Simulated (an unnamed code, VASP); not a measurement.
# Cross-check of In2O between VASP and the unnamed code

One calculation is typed for both programs; each brings its own data sets. How far apart do they land? The cell is generated by rule, not measured, and may not be a known phase. The cell is taken from a series of runs on this material, whose earlier steps may have relaxed, scaled, displaced or heated it; both programs get it as it stands.

Calculated with the unnamed code; plane waves, with VASP 6.6.1 beside it; PBE with D4.

The structure was built from a prototype and need not be the compound's stable phase.

### Step 1. Starting point

The structure is orthorhombic, space group Cmmm (No. 65). Conventional cell: a = 5.518 Å, b = 8.435 Å, c = 3.145 Å, α = 90.00°, β = 90.00°, γ = 90.00°. In has 2 O at 2.26 Å nearest. Nearest to O lie 4 In at 2.26 Å. Farther neighbours and most contacts between anions are not listed.

As a file:

```xyz
3
Lattice="2.7588 -4.2173 0.0000 2.7588 4.2173 0.0000 0.0000 0.0000 3.1448" Properties=species:S:1:pos:R:3 pbc="T T T"
In    2.7588    1.6254    1.5724
In    2.7588   -1.6254    1.5724
O     2.7588    0.0000    0.0000
```

### Step 2. VASP: relaxation of cell and atoms, PBE with D4

The relaxed volume is the usual yardstick between codes: in a stiff, nearly cubic crystal its relative difference is about their pressure difference at one cell divided by the bulk modulus.

Lines of VASP's logs that name or quote its potential files are left out.

Input file INCAR:

```
SYSTEM = In2O
PREC = Accurate
ENCUT = 600
EDIFF = 1E-07
NELM = 120
ISMEAR = 1
SIGMA = 0.2
LREAL = .FALSE.
ALGO = Normal
GGA = PE
IVDW = 13
NBANDS = 22
LORBIT = 11
LWAVE = .FALSE.
LCHARG = .FALSE.
ISIF = 3
IBRION = 2
NSW = 80
EDIFFG = -0.005
LASPH = .TRUE.
GGA_COMPAT = .FALSE.
NELMIN = 4
KPAR = 2
```

Input file POSCAR:

```
In2O
1.0
    2.7587980000     -4.2172880000      0.0000000000
    2.7587980000      4.2172880000      0.0000000000
    0.0000000000      0.0000000000      3.1447930000
In O
2 1
Direct
    0.3072895425      0.6927104575      0.5000000000
    0.6927104575      0.3072895425      0.5000000000
    0.5000000000      0.5000000000      0.0000000000
```

Input file KPOINTS:

```
Automatic mesh
0
Gamma
10 10 14
0 0 0
```

The projector-augmented-wave data sets are In_d and O (PBE family, release 64).

On the command line:

```
> mpirun -np 2 vasp_std
```

Numbers of over 12 decimals in the logs are rounded to 6 here.

Log:

```text
[banner, memory and clock lines left out]
running    2 mpi-ranks, on    1 nodes
 distrk:  each k-point on    1 cores,    2 groups
 distr:  one band on    1 cores,    1 groups

 POSCAR found type information on POSCAR InO
 POSCAR found :  2 types and       3 ions
 LDA part: xc-table for (Slater+PW92), standard interpolation
 POSCAR, INCAR and KPOINTS ok, starting setup
 FFT: planning ... GRIDC
 FFT: planning ... GRID_SOFT
 FFT: planning ... GRID
 WAVECAR not read
 entering main loop
       N       E                     dE             d eps       ncg     rms          rms(c)
DAV:   1     0.318010375255E+03    0.31801E+03   -0.17217E+04 10940   0.206E+03
DAV:   2     0.274934407366E+02   -0.29052E+03   -0.27482E+03 11260   0.455E+02
DAV:   3    -0.126016286203E+02   -0.40095E+02   -0.38685E+02 14236   0.172E+02
DAV:   4    -0.142770136318E+02   -0.16754E+01   -0.16714E+01 12480   0.374E+01
DAV:   5    -0.143367192593E+02   -0.59706E-01   -0.59697E-01 14756   0.681E+00    0.983E+00
DAV:   6    -0.121844725308E+02    0.21522E+01   -0.90563E+00 16914   0.324E+01    0.694E+00
DAV:   7    -0.120347039164E+02    0.14977E+00   -0.10560E+00 14466   0.915E+00    0.219E+00
DAV:   8    -0.120248001889E+02    0.99037E-02   -0.22429E-01 12514   0.291E+00    0.751E-01
DAV:   9    -0.120217983465E+02    0.30018E-02   -0.19291E-02 18276   0.164E+00    0.448E-01
DAV:  10    -0.120232659980E+02   -0.14677E-02   -0.78023E-03 16852   0.114E+00    0.147E-01
DAV:  11    -0.120228694860E+02    0.39651E-03   -0.17867E-03 17462   0.561E-01    0.516E-02
DAV:  12    -0.120229929409E+02   -0.12345E-03   -0.49236E-04 13598   0.162E-01    0.198E-02
DAV:  13    -0.120230015780E+02   -0.86372E-05   -0.48013E-05 15114   0.468E-02    0.123E-02
DAV:  14    -0.120230020096E+02   -0.43157E-06   -0.77368E-06 15350   0.245E-02    0.364E-03
DAV:  15    -0.120230021069E+02   -0.97345E-07   -0.18751E-06 13330   0.837E-03    0.148E-03
DAV:  16    -0.120230021409E+02   -0.33924E-07   -0.66418E-08  8870   0.342E-03
   1 F= -.12720803E+02 E0= -.12720858E+02  d E =-.127208E+02
[... from here on, the cycles between the ionic steps are left out ...]
   2 F= -.12720964E+02 E0= -.12721010E+02  d E =-.160772E-03
   3 F= -.12720996E+02 E0= -.12721044E+02  d E =-.192799E-03
  11 F= -.12721103E+02 E0= -.12721125E+02  d E =-.115387E-04
  12 F= -.12721114E+02 E0= -.12721134E+02  d E =-.228763E-04
  13 F= -.12721115E+02 E0= -.12721130E+02  d E =-.232391E-04
  14 F= -.12721118E+02 E0= -.12721136E+02  d E =-.265540E-04
  15 F= -.12721130E+02 E0= -.12721145E+02  d E =-.122858E-04
  16 F= -.12721157E+02 E0= -.12721163E+02  d E =-.386312E-04
  17 F= -.12721151E+02 E0= -.12721142E+02  d E =-.324791E-04
  18 F= -.12721156E+02 E0= -.12721154E+02  d E =-.382759E-04
  19 F= -.12721155E+02 E0= -.12721154E+02  d E =-.368033E-04
 curvature:  -5.87 expect dE=-0.381E-04 dE for cont linesearch -0.914E-08
 trial: gam= 0.21818 g(F)=  0.313E-05 g(S)=  0.336E-05 ort =-0.442E-06 (trialstep = 0.900E+00)
 search vector abs. value=  0.123E-04
 bond charge predicted
       N       E                     dE             d eps       ncg     rms          rms(c)
DAV:   1    -0.120238993764E+02    0.12694E-03   -0.26821E-03 17160   0.471E-01    0.347E-02
DAV:   2    -0.120238816452E+02    0.17731E-04   -0.72344E-05 14966   0.110E-01    0.112E-02
DAV:   3    -0.120238793084E+02    0.23368E-05   -0.83000E-06 16662   0.503E-02    0.493E-03
DAV:   4    -0.120238793654E+02   -0.56973E-07   -0.14119E-06 16700   0.146E-02    0.425E-03
DAV:   5    -0.120238796954E+02   -0.33005E-06   -0.18098E-07  9584   0.366E-03    0.203E-03
DAV:   6    -0.120238799654E+02   -0.26996E-06   -0.35605E-08  6128   0.324E-03    0.312E-04
DAV:   7    -0.120238799917E+02   -0.26327E-07   -0.20596E-08  5594   0.195E-03
  20 F= -.12721159E+02 E0= -.12721155E+02  d E =-.377656E-05
 trial-energy change:   -0.000004  1 .order   -0.000002   -0.000006    0.000002
 step:   0.7935(harm=  0.6524)  dis= 0.00039  next Energy=   -12.721159 (dE=-0.390E-05)
 reached required accuracy - stopping structural energy minimisation
```

Parts of OUTCAR (step 2):

```text
ion  position               nearest neighbor table
   1  0.307  0.693  0.500-   3 2.26   3 2.26   2 2.92   2 2.92   2 3.25
   2  0.693  0.307  0.500-   3 2.26   3 2.26   1 2.92   1 2.92   1 3.25
   3  0.500  0.500  0.000-   1 2.26   2 2.26   1 2.26   2 2.26

  LATTYP: Found a base centered orthorhombic cell.
 ALAT       =     5.5175960000
 B/A-ratio  =     1.5286686448
 C/A-ratio  =     0.5699570973

 Subroutine GETGRP returns: Found  8 space group operations
 (whereof  8 operations were pure point group operations)

The static configuration has the point symmetry D_2h.

 Found    248 irreducible k-points:

   k-points           NKPTS =    248   k-points in BZ     NKDIM =    248   number of bands    NBANDS=     22

   dimension x,y,z NGX =    40 NGY =   40 NGZ =   28
   dimension x,y,z NGXF=    80 NGYF=   80 NGZF=   56

   ENCUT  =  600.0 eV  44.10 Ry    6.64 a.u.  10.07 10.07  6.28*2*pi/ulx,y,z

   NELECT =      32.0000    total number of electrons

 k-points in reciprocal lattice and weights: Automatic mesh
   0.00000000  0.00000000  0.00000000       0.001
   0.10000000  0.00000000  0.00000000       0.003
   0.20000000  0.00000000  0.00000000       0.003
   0.30000000  0.00000000  0.00000000       0.003
   0.40000000 -0.00000000  0.00000000       0.003
   0.50000000  0.00000000  0.00000000       0.001
   0.10000000  0.10000000  0.00000000       0.001
   0.20000000  0.10000000  0.00000000       0.003
   0.30000000  0.10000000  0.00000000       0.003
[...]
-0.40000000  0.40000000  0.50000000       0.001
   0.50000000  0.50000000  0.50000000       0.001

 average (electrostatic) potential at core
       1 -96.3574       2 -96.3574       3 -70.6643

 E-fermi :   4.9556

 k-point     1 :       0.0000    0.0000    0.0000
  band No.  band energies     occupation
    ...
     12      -1.7889      2.00000
     13      -0.8771      2.00000
     14       1.6650      2.00000
     15       1.7991      2.00000
     16       3.6936      2.00000
     17       5.1424     -0.03380
     18       9.0504      0.00000
     19       9.7998      0.00000
     20      10.1396      0.00000
     21      11.1774      0.00000
    ...

 k-point     2 :       0.1000    0.0000    0.0000
  band No.  band energies     occupation
    ...
     12      -1.8563      2.00000
     13      -0.8180      2.00000
     14       1.6335      2.00000
     15       1.8025      2.00000
     16       3.4214      2.00000
     17       5.6046     -0.00004
     18       8.6844     -0.00000
     19       9.5190      0.00000
     20      10.6997      0.00000
     21      11.5063      0.00000
    ...

 k-point     3 :       0.2000    0.0000    0.0000
  band No.  band energies     occupation
    ...
     12      -2.0053      2.00000
     13      -0.6895      2.00000
     14       1.5074      2.00000
     15       1.8115      2.00000
     16       3.0901      2.00000
     17       6.5211     -0.00000
     18       8.0549     -0.00000
     19       9.2679      0.00000
     20      11.5572      0.00000
     21      12.2386      0.00000
    ...

  DFT-D4 for vdW energy calculation

  Edisp (eV):   -0.69728

  Total      -0.00101     0.00537     0.00862     0.00000     0.00000     0.00000
  in kB      -0.02220     0.11748     0.18880     0.00000     0.00000     0.00000
  external pressure =        0.09 kB  Pullay stress =        0.00 kB

  energy-cutoff  :      600.00
  volume of cell :       73.19
      direct lattice vectors                 reciprocal lattice vectors
     2.743316329 -4.239930495  0.000000000     0.182261154 -0.117926461  0.000000000
     2.743316329  4.239930495  0.000000000     0.182261154  0.117926461  0.000000000
     0.000000000  0.000000000  3.146260045     0.000000000  0.000000000  0.317837682

 POSITION                                       TOTAL-FORCE (eV/Angst)
 -----------------------------------------------------------------------------------
      2.74332      1.62741      1.57313         0.000000      0.001150     -0.000000
      2.74332     -1.62741      1.57313         0.000000     -0.001150      0.000000
      2.74332      0.00000      3.14626        -0.000000      0.000000      0.000000
 -----------------------------------------------------------------------------------
    total drift:                               -0.000000     -0.000000     -0.000000

  FREE ENERGIE OF THE ION-ELECTRON SYSTEM (eV)
  ---------------------------------------------------
  free  energy   TOTEN  =       -12.7211586056 eV

  energy  without entropy=      -12.7211485531  energy(sigma->0) =      -12.72115525

 reached required accuracy - stopping structural energy minimisation

 total charge
# of ion       s       p       d       tot
------------------------------------------
    1        0.932   0.539   9.890  11.361
    2        0.932   0.539   9.890  11.361
    3        1.572   3.372   0.000   4.944
--------------------------------------------------
tot          3.436   4.451  19.780  27.666

[... 3 further parts left out ...]
```

CONTCAR:

```
In2O
   1.00000000000000
     2.7433163288193732   -4.2399304947787337    0.0000000000000000
     2.7433163288193732    4.2399304947787337    0.0000000000000000
     0.0000000000000000    0.0000000000000000    3.1462600451010494
  In              O
     2     1
Direct
     0.3080850032498026    0.6919149967501974    0.5000000000000000
     0.6919149967501974    0.3080850032498026    0.5000000000000000
     0.5000000000000000    0.5000000000000000    1.0000000000000000
```

### Step 3. The unnamed code: relaxation of cell and atoms, PBE with D4

The unnamed code runs on its default PAW (the set named soft_2) files.

The same cell, functional, mesh and smearing now go to the unnamed code, which takes its cutoff from its data sets.

Input file input.yaml:

```yaml
crystal:
  lattice:
    - [2.7587983029, -4.2172879373, 0.0]
    - [2.7587983029, 4.2172879373, 0.0]
    - [0.0, 0.0, 3.1447926365]
  atoms:
    - { symbol: In, position: [0.3072895139, 0.6927104861, 0.5] }
    - { symbol: In, position: [0.6927104861, 0.3072895139, 0.5] }
    - { symbol: O, position: [0.5, 0.5, 0.0] }
kpoints:
  mp_grid: { grid: [10, 10, 14] }
hamiltonian:
  xc: pbe
  dispersion: d4
scf:
  occupations: { method: methfessel_paxton, width: 0.2 }
output:
  forces: true
  stress: true
  eigenvalues: true
relax:
  adjacent_minimum: "off"
  f_tol: 0.001
  max_steps: 60
  cell: { stress_tol: 0.01 }
```

On the command line:

```
> dft run input.yaml --threads 8 --pin off --max-ram 14336MiB --backend cpu --events-out ev --progress --plain --runs-dir out
```

Log:

```text
Engine: dft, x86_64-unknown-linux-gnu
Pseudopotentials: kind: paw
Pseudopotential: In, paw, valence charge 13, recommended cutoff 420 eV (normal), In.paw
Pseudopotential: O, paw, valence charge 6, recommended cutoff 420 eV (normal), O.paw
Functional definition: PBE
  parameter kappa = 0.804
  parameter beta = 0.066725
  exchange = pbe_x(kappa = kappa, mu = beta*pi^2/3)
  correlation = pbe_c(beta = beta)
Crystal: 3 atoms, lattice volume = 73.177 Å³
Basis set: ecut = 420 eV, 1441 PW (Γ), exchange–correlation on 72×72×48 points (8 copies of the dense FFT grid, shifted against one another)
Bands: 20, of which v1, the nominal top of the filled ones, is band 16 counted from 1 (15 counted from 0)
Symmetry: 8 space group operations
Space group: Cmmm (ITA 65), of the structure as read, at distance tolerance 4.2e-5 Å
k-points: 248 of 1400
Non-local potential: In, projectors of the file, l = 0: 2, l = 1: 2, l = 2: 2, l = 3: 2
Non-local potential: O, projectors of the file, l = 0: 2, l = 1: 2, l = 2: 1
PAW form: soft (Blöchl's): semilocal exchange-correlation on the pseudo side does not see the compensation charge
PAW one-centre angular grid: In, 590 points (default); XC on 64 Gauss nodes
PAW one-centre angular grid: O, 110 points (default); XC on 64 Gauss nodes
Initial density: superposition of atomic densities (neutral atoms: chi_scale 0, normalization atom), corrected by the library's trained network
Initial wavefunctions: pseudopotential atomic-orbital guess
Functional: x = pbe(κ = 0.804, μ = 0.219515), c = pbe(β = 0.066725)
SCF iter   1: F=—  HF=-11763.257535 eV  |F-HF|=—  |Δ(HF+E_count)|=         —  Δρ=2.84e-3  dr2=9.62e-3  ethr=1.77e-3  ⟨swp⟩=5.2  Hψ=21666  notcnv=0
preconditioner: auto → Kerker (q_TF=auto, 2.377 Å⁻¹)  [metal: Δε(μ)=0.011 eV  Ē_g=15.058 eV  σ=0.200 eV  W_gap=0.05  n_scr=10 (ndim 8)  ℏωp=24.6 eV  f_vac=0.140  D(μ)=0.55/eV (n_scr^D=0)]
SCF iter   2: F=—  HF=-11763.256698 eV  |F-HF|=—  |Δ(HF+E_count)|=   8.36e-4  S|Δr|=    0.00e0  Δρ=1.58e-3  dr2=2.96e-3  ethr=3.01e-5  ⟨swp⟩=1.9  Hψ=7594  notcnv=0
SCF iter   3: F=—  HF=-11763.256499 eV  |F-HF|=—  |Δ(HF+E_count)|=   1.99e-4  S|Δr|=    0.00e0  Δρ=9.31e-4  dr2=1.38e-3  ethr=9.24e-6  ⟨swp⟩=2.3  Hψ=7086  notcnv=0
SCF iter   4: F=—  HF=-11763.256317 eV  |F-HF|=—  |Δ(HF+E_count)|=   1.82e-4  S|Δr|=    0.00e0  Δρ=2.91e-4  dr2=1.18e-4  ethr=4.32e-6  ⟨swp⟩=2.5  Hψ=6549  notcnv=0
SCF iter   5: F=—  HF=-11763.256359 eV  |F-HF|=—  |Δ(HF+E_count)|=   4.20e-5  S|Δr|=    0.00e0  Δρ=1.06e-4  dr2=1.74e-5  ethr=3.69e-7  ⟨swp⟩=2.0  Hψ=6206  notcnv=0
SCF iter   6: F=—  HF=-11763.256384 eV  |F-HF|=—  |Δ(HF+E_count)|=   2.52e-5  S|Δr|=    0.00e0  Δρ=4.14e-5  dr2=3.51e-6  ethr=5.43e-8  ⟨swp⟩=2.0  Hψ=6218  notcnv=0
SCF iter   7: F=—  HF=-11763.256387 eV  |F-HF|=—  |Δ(HF+E_count)|=   3.15e-6  S|Δr|=    0.00e0  Δρ=1.83e-5  dr2=7.03e-7  ethr=1.10e-8  ⟨swp⟩=2.0  Hψ=6221  notcnv=0
SCF iter   8: F=—  HF=-11763.256388 eV  |F-HF|=—  |Δ(HF+E_count)|=   8.70e-7  S|Δr|=    0.00e0  Δρ=8.61e-6  dr2=1.24e-7  ethr=2.20e-9  ⟨swp⟩=2.0  Hψ=6224  notcnv=0
SCF iter   9: F=-11763.256388 eV  HF=-11763.256388 eV  |F-HF|=1.15e-8  |Δ(HF+E_count)|=   1.51e-7  S|Δr|=    0.00e0  Δρ=3.14e-6  dr2=7.69e-9  ethr=3.13e-10  ⟨swp⟩=5.8  Hψ=22274  notcnv=0
SCF 1 converged in 9 iterations: F = -11763.256388 eV  dr2 = 7.69e-9
  greatest PAW one-centre occupation: 0.983 electrons in one spin orbital (limit 2), on the In atom at site 1 (counted from 0), in its partial waves of l = 2
relax step   1: F+E_penalty+E_count = -11763.25638831 eV  Δ(F+E_penalty+E_count) = +0.000e0 eV  max|allowed force component| = 9.796e-4 eV/Å  Δτ_max = 0.0000 Å  P = +0.003 GPa  Ω = 73.177 Å³  (9 SCF iters, dr2 threshold 1.00e-7 eV, accepted)
[...]
relax step   7: F+E_penalty+E_count = -11763.25675728 eV  Δ(F+E_penalty+E_count) = -1.592e-4 eV  max|allowed force component| = 2.080e-4 eV/Å  Δτ_max = 0.0000 Å  P = +0.001 GPa  Ω = 73.290 Å³  stress off target by 1.68e-2 GPa  SCF on the basis re-selected at this cell (its energy is not comparable with the rows above)  (7 SCF iters)
[...]
relax step   8: F+E_penalty+E_count = -11763.25673201 eV  Δ(F+E_penalty+E_count) = +2.527e-5 eV  max|allowed force component| = 2.174e-4 eV/Å  Δτ_max = 0.0019 Å  P = -0.000 GPa  Ω = 73.319 Å³  energy of the carried Pulay correction = -3.351e-5 eV  (7 SCF iters, dr2 threshold 7.07e-10 eV, accepted)
[...]
relax step   9: F+E_penalty+E_count = -11763.25677146 eV  Δ(F+E_penalty+E_count) = -3.946e-5 eV  max|allowed force component| = 1.646e-4 eV/Å  Δτ_max = 0.0000 Å  P = +0.000 GPa  Ω = 73.319 Å³  stress off target by 4.22e-3 GPa  SCF on the basis re-selected at this cell (its energy is not comparable with the rows above)  (7 SCF iters)
basis re-selected at this cell: Δ(F+E_penalty+E_count) = -3.946e-5 eV, ΔP = +0.000 GPa vs the last step (what re-selecting the basis moved, of the pressure what is left beyond the Pulay correction that the steps carried, after the strain that the cell walked since its last selection, with what the two solves' SCF thresholds leave and, on support functions, any second-order correction that the steps lacked; it is no m [...]
SCF converged after 7 iterations
Stability not checked: this state was not tested for a lower state beside it, because cold or Methfessel-Paxton smearing, or corrected tetrahedra, fill the levels in a way that the test cannot read (fill_not_monotonic; see scf.lower_state_search)
Free energy (F): -11763.256771 eV
Harris-Foulkes:  -11763.256771 eV  (|F-HF|=3.64e-12)
Internal energy: -11763.256710 eV  (E = F + TS)
E sigma→0 (E₀):  -11763.256756 eV
Entropy (-TS):   -0.000062 eV (-0.021 meV/atom)
Fermi energy:    7.219209 eV
Step filling:    the computed levels leave a gap of 0.0281 eV = 0.1 smearing widths at the electron count; against every level under it full and every level over it empty, smearing changes F+E_penalty+E_count by -0.125 meV and its σ→0 estimate by -0.110 meV
--- Per-component energies (eV) ---
  E_band       = -136.276033
  E_kinetic    = 658.215995
  E_local      = -3233.790142  (includes V_loc(G=0)·N_el)
  E_nonlocal   = 782.273093
  E_hartree    = 1293.943729
  E_xc         = -504.432763
  E_vxc        = -292.515951  (∫ρ·V_xc dr)
  E_paw        = -8465.347770  (= ΣΔE_a)
  E_vpaw       = -638.348891  (= ΣTr[D̂ρ^β])
  E_aug_tail   = 0.002433  (compensation charges beyond the density's cutoff)
  E_ewald      = -2293.425181
  E_disp       = -0.696104  (pairwise vdW)
  E_smearing   = -0.000062  (= −TS)
  E_closure    = -0.000000  (closes the sum)
  Σ components = -11763.256771   (vs F -11763.256771, Δ=0.00e0)
--- Forces (eV/Å), atoms counted from 1 ---
  atom   1  In     0.00000000     0.00016455     0.00000000
  atom   2  In     0.00000000    -0.00016455     0.00000000
  atom   3  O      0.00000000    -0.00000000     0.00000000
  max |Σ_I F_I| component: 3.94e-31 eV/Å
--- Stress (GPa, compression-positive) ---
       -0.004221      -0.000000      -0.000000
       -0.000000       0.003868       0.000000
       -0.000000       0.000000       0.000673
  P = ⅓ Tr σ = 0.0001 GPa (0.001 kbar)
--- Band table (eV; the first three rows and the last of 248) ---
  k-point 0: bands = [... 12 lower, 1.3662, 3.9073, 4.0460, 5.9616, 7.4019, 11.3120, 12.0290, 12.3688]
  k-point 1: bands = [... 12 lower, 1.4159, 3.9251, 3.9316, 6.0460, 7.4745, 11.5209, 11.9866, 12.4449]
  k-point 2: bands = [... 12 lower, 1.5611, 3.6535, 4.0008, 6.2934, 7.6841, 11.8526, 12.0586, 12.6126]
  k-point 247: bands = [... 12 lower, 1.9884, 3.2995, 4.4191, 7.5715, 8.5787, 9.5790, 10.0683, 11.4027]
--- Relaxed structure (7 steps of the walk, 7 accepted, 2 SCFs on fresh bases) ---
  F+E_penalty+E_count = -11763.25677146 eV   max|allowed force component| = 1.646e-4 eV/Å   (the final SCF, on the basis selected at the relaxed cell)
  cell:  # Å, volume = 73.3190 Å³
    - [2.740689, -4.252644, 9.784895605207405e-19]
    - [2.740689, 4.252644, 9.784895605207586e-19]
    - [1.1153938878326595e-18, 0, 3.145342]
  atoms:
    - { symbol: In, position: [0.308826, 0.691174, 0.5] }
    - { symbol: In, position: [0.691174, 0.308826, 0.5] }
    - { symbol: O, position: [0.5, 0.5, 0.0] }
```

Run time: 18 s. Hardware: 8 threads of Intel Xeon Platinum 8488C (Sapphire Rapids), shared host; peak memory 0.73 GiB.

### Step 4. Side by side

Known differences besides the potentials themselves: the cutoff is 420 eV in the unnamed code and 600 eV in VASP; the unnamed code adds a Pulay correction to the stress that steers its cell, VASP none. Total energies have different zeros and are not compared.

The two programs side by side:

```tsv
quantity	unnamed code	VASP	difference
volume (Å³)	73.32	73.19	+0.17 %
edge a after relaxation, in the typed setting (Å)	5.059	5.050	+0.18 %
edge c after relaxation, in the typed setting (Å)	3.145	3.146	-0.03 %
```

### Step 5. Results

| Property | Result |
| --- | --- |
| difference in edge a after relaxation, in the typed setting (relaxation of cell and atoms, PBE with D4) | 0.18 % |

**Reading.** The difference in edge a after relaxation, in the typed setting is 0.18 % (relaxation of cell and atoms, PBE with D4), within the 1.2 % picked in this series as the mark of a large difference, as far as the stopping tolerances let one tell. Such differences can come from data sets, numerical settings and the points named under the comparisons, not from the functional's error against experiment.

[Lines on the potential files, build, host, timing and source positions are cut from VASP's logs without a mark.]

[Logs are printed without paths, hosts, clocks, repeated set-up lines and the standing remarks that a program may print on its own settings, such as how far it seeks lower states.]

[Hosts, paths, dates, database ids (printed as entryN), source tags and the programs' standing remarks are cut or masked in the printed files.]

[VASP runs that did not converge can be left out without a line of their own.]
